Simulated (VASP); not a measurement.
# Zn2Re in VASP: single point with PBE

Aim: the single point of Zn2Re with PBE.

Program: VASP 6.6.1. These are calculated values, not measurements. Logs are shortened: lines on timing, memory, paths and dates and some standing lists are left out, and cuts for length are marked.

### 1 The structure

The cell holds a slab with vacuum, 3 atoms: a = 2.750 Å, b = 2.750 Å, c = 14.889 Å, α = 90.00°, β = 90.00°, γ = 90.00°.

The cell was built by a generator and needn't be a form met in nature.

### 2 Single point, PBE

INCAR reads:

```
PREC = Accurate ; ENCUT = 520
EDIFF = 1E-6 ; ISMEAR = 0
SIGMA = 0.1 ; LREAL = False
LASPH = True ; NELM = 100
ALGO = Normal ; ISIF = 2
LWAVE = False ; LCHARG = False
LDIPOL = True ; IDIPOL = 3
DIPOL = 0.5 0.5 0.500 ; GGA = PE
NBANDS = 22
```

KPOINTS reads:

```
Automatic mesh
0
Gamma
  6 6 1
```

POSCAR reads:

```
Zn2Re
1.0
    2.7498300000      0.0000000000      0.0000000000
    0.0000000000      2.7498300000      0.0000000000
    0.0000000000      0.0000000000     14.8888400000
Zn Re
2 1
Direct
    0.0000000000      0.0000000000      0.3694041900
    0.0000000000      0.0000000000      0.6305958100
    0.5000000000      0.5000000000      0.5000000000
```

Potentials or basis: VASP PAW PBE potentials, release 64 (Zn, Re).

On the command line:

```bash
> cat potpaw_PBE.64/Zn/POTCAR potpaw_PBE.64/Re/POTCAR > POTCAR
> mpirun -np 1 vasp_std > vasp.out
```

OUTCAR:

```text
PREC = Accurate
   ENCUT = 520
   EDIFF = 1E-6
   ISMEAR = 0
   LREAL = False
   LASPH = True
   NELM = 100
   ISIF = 2
   GGA = PE

 ion  position               nearest neighbor table
   1  0.000  0.000  0.369-   3 2.75   3 2.75   3 2.75   3 2.75
   2  0.000  0.000  0.631-   3 2.75   3 2.75   3 2.75   3 2.75
   3  0.500  0.500  0.500-   1 2.75   2 2.75   1 2.75   2 2.75   1 2.75   2 2.75   1 2.75   2 2.75

  LATTYP: Found a simple tetragonal cell.
 ALAT       =     2.7498300000
 C/A-ratio  =     5.4144583483

  Lattice vectors:

 A1 = (   2.7498300000,   0.0000000000,   0.0000000000)
 A2 = (   0.0000000000,   2.7498300000,   0.0000000000)
 A3 = (   0.0000000000,   0.0000000000,  14.8888400000)

Analysis of symmetry for initial positions (statically):
=====================================================================
 Subroutine PRICEL returns:
 Original cell was already a primitive cell.

 Routine SETGRP: Setting up the symmetry group for a
 simple tetragonal supercell.

 Subroutine GETGRP returns: Found 16 space group operations
 (whereof 16 operations were pure point group operations)
 out of a pool of 16 trial point group operations.

The static configuration has the point symmetry D_4h.

Analysis of symmetry for dynamics (positions and initial velocities):
=====================================================================
 Subroutine PRICEL returns:
 Original cell was already a primitive cell.

 Routine SETGRP: Setting up the symmetry group for a
 simple tetragonal supercell.

 Subroutine GETGRP returns: Found 16 space group operations
 (whereof 16 operations were pure point group operations)
 out of a pool of 16 trial point group operations.

The dynamic configuration has the point symmetry D_4h.

 Subroutine INISYM returns: Found 16 space group operations
 (whereof 16 operations are pure point group operations),
 and found     1 'primitive' translations

----------------------------------------------------------------------------------------

                                     Primitive cell

  volume of cell :     112.5829

  direct lattice vectors                    reciprocal lattice vectors
     2.749830000  0.000000000  0.000000000     0.363658844  0.000000000  0.000000000
     0.000000000  2.749830000  0.000000000     0.000000000  0.363658844  0.000000000
     0.000000000  0.000000000 14.888840000     0.000000000  0.000000000  0.067164400

  length of vectors
     2.749830000  2.749830000 14.888840000     0.363658844  0.363658844  0.067164400

  position of ions in fractional coordinates (direct lattice)
     0.000000000  0.000000000  0.369404190
     0.000000000  0.000000000  0.630595810
     0.500000000  0.500000000  0.500000000

  ion indices of the primitive-cell ions
   primitive index   ion index
                 1           1
                 2           2
                 3           3

----------------------------------------------------------------------------------------

 KPOINTS: Automatic mesh

Automatic generation of k-mesh.
 Grid dimensions read from file:
 generate k-points for:    6    6    1

 Generating k-lattice:

  Cartesian coordinates                     Fractional coordinates (reciprocal lattice)
     0.060609807  0.000000000  0.000000000     0.166666667  0.000000000  0.000000000
     0.000000000  0.060609807  0.000000000     0.000000000  0.166666667  0.000000000
     0.000000000  0.000000000  0.067164400     0.000000000  0.000000000  1.000000000

  Length of vectors
     0.060609807  0.060609807  0.067164400

  Shift w.r.t. Gamma in fractional coordinates (k-lattice)
     0.000000000  0.000000000  0.000000000

 Subroutine IBZKPT returns following result:
 ===========================================

 Found     10 irreducible k-points:

 Following reciprocal coordinates:
            Coordinates               Weight
  0.000000  0.000000  0.000000      1.000000
  0.166667  0.000000  0.000000      4.000000
  0.333333  0.000000  0.000000      4.000000
  0.500000  0.000000  0.000000      2.000000
  0.166667  0.166667  0.000000      4.000000
  0.333333  0.166667  0.000000      8.000000
  0.500000  0.166667  0.000000      4.000000
  0.333333  0.333333  0.000000      4.000000
  0.500000  0.333333  0.000000      4.000000
  0.500000  0.500000  0.000000      1.000000
   k-points           NKPTS =     10   k-points in BZ     NKDIM =     10   number of bands    NBANDS=     22
   number of dos      NEDOS =    301   number of ions     NIONS =      3
   total plane-waves  NPLWV =  44800
   dimension x,y,z NGX =    20 NGY =   20 NGZ =  112
   dimension x,y,z NGXF=    40 NGYF=   40 NGZF=  224
   ions per type =               2   1
   NGX,Y,Z   is equivalent  to a cutoff of  12.09, 12.09, 12.51 a.u.
   NGXF,Y,Z  is equivalent  to a cutoff of  24.18, 24.18, 25.01 a.u.
 SYSTEM =  unknown system
   PREC   = accura    normal or accurate (medium, high low for compatibility)
   ISTART =      0    job   : 0-new  1-cont  2-samecut
   ICHARG =      2    charge: 1-file 2-atom 10-const
   ISPIN  =      1    spin polarized calculation?
   LNONCOLLINEAR =      F non collinear calculations
   LSORBIT =      F    spin-orbit coupling
   LASPH  =      T    aspherical Exc in radial PAW
   ENCUT  =  520.0 eV  38.22 Ry    6.18 a.u.   5.11  5.11 27.68*2*pi/ulx,y,z
   NELM   =    100;   NELMIN=  2; NELMDL= -5     # of ELM steps
   EDIFF  = 0.1E-05   stopping-criterion for ELM
   LREAL  =      F    real-space projection
   EDIFFG = 0.1E-04   stopping-criterion for IOM
   NSW    =      0    number of steps for IOM
   IBRION =     -1    ionic relax: 0-MD 1-quasi-New 2-CG
   NFREE  =      0    steps in history (QN), initial steepest desc. (CG)
   ISIF   =      2    stress and relaxation
   ISYM   =      2    0-nonsym 1-usesym 2-fastsym
   POTIM  = 0.5000    time-step for ionic-motion
   TEBEG  =    0.0;   TEEND  =   0.0 temperature during run
   PSTRESS=    0.0 pullay stress
   NELECT =      31.0000    total number of electrons
   NUPDOWN=      -1.0000    fix difference up-down
   EMIN   =  10.00;   EMAX   =-10.00  energy-range for DOS
   EFERMI =   0.00;   METHOD = LEGACY
   ISMEAR =     0;   SIGMA  =   0.10  broadening in eV -4-tet -1-fermi 0-gaus
   EFERMI_NEDOS =   21; number of points for ismear=-14 and -15
   IALGO  =     38    algorithm
   IMIX   =      4    mixing-type and parameters
     AMIX     =   0.40;   BMIX     =  1.00
     AMIX_MAG =   1.60;   BMIX_MAG =  1.00
  volume/ion in A,a.u.               =      37.53       253.25
  Fermi-wavevector in a.u.,A,eV,Ry     =   1.065053  2.012658 15.433603  1.134338
  Thomas-Fermi vector in A             =   2.200592
   LORBIT       =      0    0 simple, 1 ext, 2 COOP (PROOUT), +10 PAW based schemes
   GGA     = PE    functional components
   LHFCALC =     F    Hartree Fock is set to
   AEXX    =    0.0000 exact exchange contribution
   IVDW    =     0    specifies the selected vdW correction
   LEPSILON=     F    determine dielectric tensor
   LRPA    =     F    only Hartree local field effects (RPA)
 non-spin polarized calculation
 Gauss-broadening in eV      SIGMA  =   0.10
  energy-cutoff  :      520.00
  volume of cell :      112.58
 maximum number of plane-waves:      3064
   NGX = 11   NGY = 11   NGZ = 55

 dipolmoment           0.000000      0.000000      0.000000 electrons x Angstroem

 number of electron      30.9999956 magnetization

 dipolmoment           0.000000      0.000000     -0.000000 electrons x Angstroem

 Free energy of the ion-electron system (eV)
  ---------------------------------------------------
  ext. energy  EPLUGINS =         0.00000000
  ---------------------------------------------------
  free energy    TOTEN  =       -12.69365901 eV

  energy without entropy =      -12.67136466  energy(sigma->0) =      -12.68251183

 E-fermi :  -0.5762     XC(G=0):  -6.2042

 val. band max:       -0.5996894518   @ k =   0.3333   0.1667   0.0000
 cond. band min:      -0.5633486550   @ k =   0.0000   0.0000   0.0000
 fundamental gap:      0.0363407968
 Fermi energy:        -0.5762081094

 k-point     1 :       0.0000    0.0000    0.0000
  band No.  band energies     occupation
      1     -10.1026      2.00000
      2      -8.4990      2.00000
      3      -8.4673      2.00000
      4      -8.4467      2.00000
      5      -8.3796      2.00000
      6      -7.7355      2.00000
[... 14 lines left out ...]
     21       4.2003      0.00000
     22       5.6539      0.00000

 k-point     2 :       0.1667    0.0000    0.0000
  band No.  band energies     occupation
      1      -9.4723      2.00000
      2      -8.3994      2.00000
      3      -8.3978      2.00000
      4      -8.2390      2.00000
      5      -8.1568      2.00000
      6      -7.8316      2.00000
[... 14 lines left out ...]
     21       4.8514      0.00000
     22       5.9748      0.00000

 k-point     3 :       0.3333    0.0000    0.0000
  band No.  band energies     occupation
      1      -8.5410      2.00000
      2      -8.3728      2.00000
      3      -8.3073      2.00000
      4      -8.0319      2.00000
      5      -7.9148      2.00000
      6      -7.8250      2.00000
[... 14 lines left out ...]
     21       4.7873      0.00000
     22       5.1004      0.00000
[... 126 lines left out ...]
 k-point     9 :       0.5000    0.3333    0.0000
  band No.  band energies     occupation
      1      -8.3639      2.00000
      2      -8.2326      2.00000
      3      -8.1955      2.00000
      4      -8.1686      2.00000
      5      -8.1015      2.00000
      6      -8.0441      2.00000
[... 14 lines left out ...]
     21       5.7628      0.00000
     22       6.6662      0.00000

 k-point    10 :       0.5000    0.5000    0.0000
  band No.  band energies     occupation
      1      -8.4757      2.00000
      2      -8.3228      2.00000
      3      -8.2705      2.00000
      4      -8.2705      2.00000
      5      -8.1351      2.00000
      6      -8.0553      2.00000
[... 14 lines left out ...]
     21       4.3235      0.00000
     22       5.9442      0.00000

------------------------ aborting loop because EDIFF is reached ----------------------------------------

 vacuum level on the upper side and lower side of the slab       (xc-potential included)        -0.600        -0.600

  FORCE on cell =-STRESS in cart. coord.  units (eV):
  Direction    XX          YY          ZZ          XY          YZ          ZX
  --------------------------------------------------------------------------------------
  -------------------------------------------------------------------------------------
  Total       -2.9243133     -2.9243133     -0.3842737      0.0000000      0.0000000      0.0000000
  in kB      -41.6161521    -41.6161521     -5.4686315      0.0000000      0.0000000      0.0000000
  external PRESSURE =     -29.5669786 kB  Pullay stress =       0.0000000 kB

 VOLUME and BASIS-vectors are now :
 -----------------------------------------------------------------------------
  energy-cutoff  :      520.00
  volume of cell :      112.58
      direct lattice vectors                 reciprocal lattice vectors
     2.749830000  0.000000000  0.000000000     0.363658844  0.000000000  0.000000000
     0.000000000  2.749830000  0.000000000     0.000000000  0.363658844  0.000000000
     0.000000000  0.000000000 14.888840000     0.000000000  0.000000000  0.067164400

 POSITION                                       TOTAL-FORCE (eV/Angst)
 -----------------------------------------------------------------------------------
      0.00000      0.00000      5.50000         0.000000     -0.000000      0.097853
      0.00000      0.00000      9.38884        -0.000000      0.000000     -0.097853
      1.37492      1.37492      7.44442        -0.000000      0.000000      0.000000
 -----------------------------------------------------------------------------------
    total drift:                                0.000000     -0.000000      0.000000

  FREE ENERGIE OF THE ION-ELECTRON SYSTEM (eV)
  ---------------------------------------------------
  free  energy   TOTEN  =       -12.6936590055 eV

  energy  without entropy=      -12.6713646576  energy(sigma->0) =      -12.68251183

 vacuum level on the upper side and lower side of the slab         3.150         3.150
```

Wall time 12 s (1 thread of Intel Xeon 6975P-C (Granite Rapids), shared host); peak memory 0.2 GiB.

What came out:

* Free energy: -12.6937 eV
* Largest force: 0.098 eV/Å
* Band gap on the k mesh: none (metal or under the smearing width)

Forces on the atoms (eV/Å):
```
Zn   0.000  0.000  0.098
Zn   0.000  0.000 -0.098
Re   0.000  0.000  0.000
```

Caveat: the k mesh is coarse (spacing up to 0.38 Å⁻¹), so the values aren't converged. The run has no spin-orbit coupling, so splittings on Re are missing.
